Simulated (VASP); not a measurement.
# Nb2O5 (space group C2/m): computed properties

All values below come from PBEsol GGA, VASP's PBE PAW potentials (set 64) (plane waves; VASP).

| Property | Value |
|---|---|
| space group | C2/m (12) |
| cell | a = 12.871 Å, b = 3.820 Å, c = 3.950 Å, α = γ = 90.00°, β = 90.65° |
| volume per atom | 13.87 Å³/atom |
| band gap (over mesh and band path) | 2.12 eV |
| smallest direct gap (over mesh and band path) | 2.86 eV |
| band-edge character | indirect, L2 to Y2 |
| density | 4.55 g/cm³ |

Space group C2/m (No. 12); a = 12.871 Å, b = 3.820 Å, c = 3.950 Å, α = γ = 90.00°, β = 90.65°

```tsv
atom	site	symmetry	x	y	z
Nb	4i	m	0.1466	0.0000	0.0617
O	4i	m	0.1490	0.0000	0.5146
O	2a	2/m	0.0000	0.0000	0.0000
O	4i	m	0.1848	0.5000	0.0051
```
(The calculation used a cell of 7 atoms; values per cell refer to that cell.)

The structure comes from a computed database's Nb2O5 entry (C2/m); how it stands against other phases isn't given here. It was relaxed first. Symmetry was kept, so distortions that lower it aren't found.
